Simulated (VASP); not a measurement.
Consider the following.

```xyz
3
Lattice="0.0000 3.2395 3.2395 3.2395 0.0000 3.2395 3.2395 3.2395 0.0000" Properties=species:S:1:pos:R:3 pbc="T T T"
Mg     1.6197     1.6197     1.6197
Mg     4.8592     4.8592     4.8592
Si     0.0000     0.0000     0.0000
```

All values below come from RPBE GGA, VASP's PBE PAW potentials (set 64) (plane waves; VASP). Settings: 520 eV cut-off, 6×6×6 Γ-centred mesh, Gaussian smearing of 0.050 eV, potentials Mg Si.

Question: Give the stress tensor in GPa (positive for a compressed cell).

Answer: 
```
-1.58   0.00   0.00
 0.00  -1.58   0.00
 0.00   0.00  -1.58
```
The pressure is its mean diagonal, -1.58 GPa.

The compound is Mg2Si in the antifluorite structure. This cell is one point of a volume scan, at 1.03 of the reference volume.
